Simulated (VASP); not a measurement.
All values below come from PBEsol GGA, VASP's PBE PAW potentials (set 64) (plane waves; VASP).

VASP ran on this input.

INCAR:
```
ALGO=Normal
EDIFF=1E-7
ENCUT=400
GGA=PS
ICHARG=11
ISMEAR=0
LASPH=.TRUE.
LCHARG=.FALSE.
LMAXMIX=4
LORBIT=11
LREAL=.FALSE.
LWAVE=.FALSE.
NELM=100
PREC=Accurate
SIGMA=0.05
SYSTEM=TlBi
```

**KPOINTS**
```
k-points along high-symmetry lines
15
Line-mode
Reciprocal
  0.000000   0.000000   0.000000 ! GAMMA
  0.500000   0.000000   0.500000 ! X

  0.500000   0.000000   0.500000 ! X
  0.625000   0.250000   0.625000 ! U

  0.375000   0.375000   0.750000 ! K
  0.000000   0.000000   0.000000 ! GAMMA

  0.000000   0.000000   0.000000 ! GAMMA
  0.500000   0.500000   0.500000 ! L

  0.500000   0.500000   0.500000 ! L
  0.500000   0.250000   0.750000 ! W

  0.500000   0.250000   0.750000 ! W
  0.500000   0.000000   0.500000 ! X
```

File POSCAR:
```
TlBi
1.0
  0.0000000000   3.1479216321   3.1479216321
  3.1479216321   0.0000000000   3.1479216321
  3.1479216321   3.1479216321   0.0000000000
Tl Bi
1 1
Cart
  0.0000000000   0.0000000000   0.0000000000
  3.1479216321   3.1479216321   3.1479216321
```

POTCAR, in this order: Tl_d Bi_d (PBE.64 set). Program: vasp_std. Read from the step before: CHGCAR.

What VASP printed:

File OSZICAR:
```
       N       E                     dE             d eps       ncg     rms          rms(c)
DAV:   1     0.201596040440E+03    0.20160E+03   -0.13431E+04  3274   0.142E+03
DAV:   2     0.426335156380E+01   -0.19733E+03   -0.19377E+03  3316   0.372E+02
DAV:   3    -0.657899868483E+01   -0.10842E+02   -0.10788E+02  3756   0.977E+01
DAV:   4    -0.683604151562E+01   -0.25704E+00   -0.25530E+00  3836   0.156E+01
DAV:   5    -0.684548651324E+01   -0.94450E-02   -0.94442E-02  3894   0.281E+00
DAV:   6    -0.684604727109E+01   -0.56076E-03   -0.56076E-03  4602   0.542E-01
DAV:   7    -0.684605352466E+01   -0.62536E-05   -0.62547E-05  3946   0.493E-02
DAV:   8    -0.684605371503E+01   -0.19036E-06   -0.18990E-06  4306   0.705E-03
DAV:   9    -0.684605371793E+01   -0.28986E-08   -0.29015E-08  2350   0.799E-04
   1 F= -.68460537E+01 E0= -.68441964E+01  d E =-.371468E-02
```

OUTCAR:
```
 val. band max:        6.3943956085   @ k =   0.0357   0.0357   0.0357

 cond. band min:       6.4215460195   @ k =   0.1429   0.1429   0.1429



 k-point     1 :       0.0000    0.0000    0.0000
  band No.  band energies     occupation
      1     -16.2466      2.00000
      2     -16.2466      2.00000
      3     -16.2237      2.00000
      4     -16.2237      2.00000
      5     -16.2237      2.00000
      6      -5.8581      2.00000
      7      -5.0057      2.00000
      8      -5.0057      2.00000
      9      -4.9814      2.00000
     10      -4.9814      2.00000
     11      -4.9814      2.00000
     12       3.1438      2.00000
     13       6.3391      1.90785
     14       6.3391      1.90785
     15       6.3391      1.90785
     16      12.0943      0.00000
     17      12.0943      0.00000
     18      12.0943      0.00000

 k-point     2 :       0.0357    0.0000    0.0357
  band No.  band energies     occupation
      1     -16.2465      2.00000
      2     -16.2464      2.00000
      3     -16.2237      2.00000
      4     -16.2235      2.00000
      5     -16.2235      2.00000
      6      -5.8424      2.00000
      7      -5.0091      2.00000
      8      -5.0053      2.00000
      9      -4.9819      2.00000
     10      -4.9807      2.00000
     11      -4.9807      2.00000
     12       3.0465      2.00000
     13       6.3056      1.99156
     14       6.3056      1.99156
     15       6.4910      0.00901
     16      11.7902      0.00000
     17      12.0926      0.00000
     18      12.0926      0.00000

 k-point     3 :       0.0714    0.0000    0.0714
  band No.  band energies     occupation
      1     -16.2462      2.00000
      2     -16.2461      2.00000
      3     -16.2240      2.00000
      4     -16.2228      2.00000
      5     -16.2228      2.00000
      6      -5.7968      2.00000
      7      -5.0172      2.00000
      8      -5.0041      2.00000
      9      -4.9834      2.00000
     10      -4.9787      2.00000
...
```

The density is held fixed in this step, so its total energy and stress have no physical meaning. The bands are those of a metal: the printed band edges are only the highest filled and lowest empty levels among the sampled k-points, not the edges of a gap. The occupations rest on a Fermi level found from the k-points of the path alone, not from a regular mesh. Unless said otherwise, spin-orbit coupling is left out, though it shifts the bands of the heavy elements here.

The structure was generated: TlBi was put into the rock salt type (Fm-3m), which need not be its known phase. It was relaxed first.
